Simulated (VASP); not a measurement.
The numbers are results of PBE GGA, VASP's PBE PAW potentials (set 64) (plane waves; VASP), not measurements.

Input for VASP

**INCAR**
```
! general
SYSTEM  = CeO2
PREC    = Accurate
ENCUT   = 520
LREAL   = .False.
LASPH   = .True.

! electronic loop
EDIFF   = 1E-6
NELM    = 100
ALGO    = Normal
LMAXMIX = 6

! smearing
ISMEAR  = 0
SIGMA   = 0.05

! functional
GGA     = PE

! ions
ISIF    = 2

! output
LWAVE   = .False.
LCHARG  = .False.
```

**KPOINTS**
```
Automatic
0
Gamma
 6 6 6
```

### POSCAR
```
CeO2
1
    0.0000000000     2.7627300000     2.7328950000
    2.7624840000     0.0000000000     2.7328950000
    2.7624840000     2.7627300000     0.0000000000
Ce O
1 2
Direct
  0.0000000000   0.0000000000   0.0000000000
  0.2500000000   0.2500000000   0.2500000000
  0.7356860000   0.7643140000   0.7643140000
```

POTCAR, in this order: Ce O (PBE.64 set). Program: vasp_std.

The resulting files:

OSZICAR:
```
       N       E                     dE             d eps       ncg     rms          rms(c)
DAV:   1     0.226879737940E+03    0.22688E+03   -0.11679E+04  2200   0.198E+03
DAV:   2     0.596569533206E+01   -0.22091E+03   -0.21163E+03  3336   0.305E+02
DAV:   3    -0.301549051260E+02   -0.36121E+02   -0.31673E+02  2776   0.147E+02
DAV:   4    -0.317452487997E+02   -0.15903E+01   -0.15901E+01  3368   0.335E+01
DAV:   5    -0.318277283236E+02   -0.82480E-01   -0.82474E-01  3640   0.654E+00    0.276E+01
DAV:   6    -0.305117921781E+02    0.13159E+01   -0.10534E+02  3360   0.589E+01    0.321E+01
DAV:   7    -0.284729555388E+02    0.20388E+01   -0.23314E+02  3528   0.135E+02    0.196E+01
DAV:   8    -0.278600939045E+02    0.61286E+00   -0.43025E+00  2632   0.223E+01    0.137E+01
DAV:   9    -0.263504167243E+02    0.15097E+01   -0.64974E+00  3328   0.210E+01    0.239E+00
DAV:  10    -0.262859285181E+02    0.64488E-01   -0.25856E-01  3776   0.464E+00    0.171E+00
DAV:  11    -0.262460956732E+02    0.39833E-01   -0.60079E-02  3312   0.235E+00    0.139E+00
DAV:  12    -0.262024562484E+02    0.43639E-01   -0.15286E-01  3384   0.376E+00    0.595E-01
DAV:  13    -0.262029564743E+02   -0.50023E-03   -0.13092E-01  3520   0.330E+00    0.702E-01
DAV:  14    -0.261993928301E+02    0.35636E-02   -0.52125E-02  3456   0.206E+00    0.185E-01
DAV:  15    -0.261995233072E+02   -0.13048E-03   -0.54078E-03  3272   0.689E-01    0.133E-01
DAV:  16    -0.261994764331E+02    0.46874E-04   -0.47077E-03  3016   0.646E-01    0.139E-01
DAV:  17    -0.261993542555E+02    0.12218E-03   -0.15546E-03  3536   0.348E-01    0.236E-02
DAV:  18    -0.261993529004E+02    0.13552E-05   -0.25375E-05  2640   0.457E-02    0.138E-02
DAV:  19    -0.261993545435E+02   -0.16431E-05   -0.45421E-06  3072   0.162E-02    0.129E-02
DAV:  20    -0.261993525979E+02    0.19456E-05   -0.35506E-06  2264   0.191E-02    0.752E-03
DAV:  21    -0.261993512831E+02    0.13148E-05   -0.62215E-06  2520   0.228E-02    0.201E-03
DAV:  22    -0.261993510715E+02    0.21159E-06   -0.65286E-07  1376   0.939E-03
   1 F= -.26199351E+02 E0= -.26199351E+02  d E =-.917834E-11
```

### OUTCAR
```
------------------------ aborting loop because EDIFF is reached ----------------------------------------
  FORCE on cell =-STRESS in cart. coord.  units (eV):
  Direction    XX          YY          ZZ          XY          YZ          ZX
  --------------------------------------------------------------------------------------
  Total       -1.0801975     -1.1571579     -0.5119703      0.0000000      0.0223139      0.0000000
  in kB      -41.4880072    -44.4438870    -19.6636526      0.0000000      0.8570283      0.0000000
  external PRESSURE =     -35.1985156 kB  Pullay stress =       0.0000000 kB
  volume of cell :       41.71
      direct lattice vectors                 reciprocal lattice vectors
     0.000000000  2.762730000  2.732895000    -0.180996523  0.180980407  0.182956169
     2.762484000  0.000000000  2.732895000     0.180996523 -0.180980407  0.182956169
     2.762484000  2.762730000  0.000000000     0.180996523  0.180980407 -0.182956169
 POSITION                                       TOTAL-FORCE (eV/Angst)
 -----------------------------------------------------------------------------------
      0.00000      0.00000      0.00000         0.215284      0.000000      0.000000
      1.38124      1.38136      1.36645         0.262571      0.000000      0.000000
      4.22281      4.14410      4.09934        -0.477855      0.000000     -0.000000
 -----------------------------------------------------------------------------------
    total drift:                               -0.000081      0.000000     -0.000000
  FREE ENERGIE OF THE ION-ELECTRON SYSTEM (eV)
  ---------------------------------------------------
  free  energy   TOTEN  =       -26.1993510715 eV

  energy  without entropy=      -26.1993510715  energy(sigma->0) =      -26.19935107
```
(Selected blocks of OUTCAR.)

The compound is CeO2 in the fluorite structure. The cell was not relaxed at this level, atoms are displaced from their ideal sites. The run is not spin-polarised, so no magnetic state was tried.
